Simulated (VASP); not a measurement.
A convergence study with VASP on CsPbCl₃ (cubic perovskite): one setting is varied, all else stays as given below, so the limit is that of these other settings. The cell's lengths are 1 % over those of the tabulated start and one atom is moved, so it is off equilibrium.

```
CsPbCl3
1.0
    5.66610     0.00000     0.00000
    0.00000     5.66610     0.00000
    0.00000     0.00000     5.66610
Cs Pb Cl
1 1 3
Direct
  0.00000   0.00000   0.00000
  0.50000   0.50000   0.50000
  0.50000   0.00000   0.50000
  0.00000   0.50000   0.50000
  0.51070   0.50000   0.00000
```

Calculation: PBE GGA, VASP's PBE PAW potentials (set 64) (plane waves; VASP 6.6.1). The tightest run used: 1000 eV cut-off, 5×5×5 Γ-centred mesh, Gaussian smearing of 0.050 eV, potentials Cs_sv Pb_d Cl.

Gaps are read on the run's mesh, which can miss a band edge.

Task: The settings run are ENCUT = 150; ENCUT = 200; ENCUT = 250; ENCUT = 300; ENCUT = 350; ENCUT = 400; ENCUT = 450; ENCUT = 500; ENCUT = 550; ENCUT = 600; ENCUT = 650; ENCUT = 700; ENCUT = 750; ENCUT = 800; ENCUT = 850; ENCUT = 1000. From which on does the stress (every component) stay within 0.2 GPa of the tightest run?

Result: From ENCUT = 350 on: it is off by 0.12 there and by no more than 0.2 in any finer run, while ENCUT = 300 is off by 0.33.
```
setting       E (eV/atom)  pressure (GPa)  largest force (eV/Å)  gap on the mesh (eV)  plane waves  difference judged (GPa)
------------  -----------  --------------  --------------------  --------------------  -----------  -----------------------
ENCUT = 150       -2.3827          -72.84                 0.011                 3.097          772                    73.67
ENCUT = 200       -3.4773           -8.69                 0.013                 3.004         1189                     9.53
ENCUT = 250       -3.5086           -0.50                 0.011                 3.014         1647                     1.33
ENCUT = 300       -3.5095            0.51                 0.011                 3.013         2164                     0.33
ENCUT = 350       -3.5104            0.72                 0.011                 3.012         2721                     0.12
ENCUT = 400       -3.5107            0.78                 0.011                 3.012         3322                     0.05
ENCUT = 450       -3.5106            0.78                 0.011                 3.012         3958                     0.05
ENCUT = 500       -3.5107            0.78                 0.011                 3.013         4641                     0.05
ENCUT = 550       -3.5107            0.81                 0.011                 3.013         5377                     0.03
ENCUT = 600       -3.5109            0.83                 0.011                 3.013         6083                     0.01
ENCUT = 650       -3.5109            0.84                 0.011                 3.013         6864                     0.00
ENCUT = 700       -3.5109            0.83                 0.011                 3.013         7689                     0.00
ENCUT = 750       -3.5108            0.83                 0.011                 3.013         8512                     0.01
ENCUT = 800       -3.5108            0.83                 0.011                 3.013         9375                     0.01
ENCUT = 850       -3.5108            0.83                 0.011                 3.013        10255                     0.00
ENCUT = 1000      -3.5108            0.83                 0.011                 3.013        13133                     0.00
```

Left out are rungs that failed or repeat a setting and relaxations that didn't move; long series are thinned to 24 rows.

The compound is CsPbCl3 in the cubic perovskite structure, the ideal cubic form; the compound distorts at low or room temperature. The cell was not relaxed at this level, it is distorted from the ideal structure.
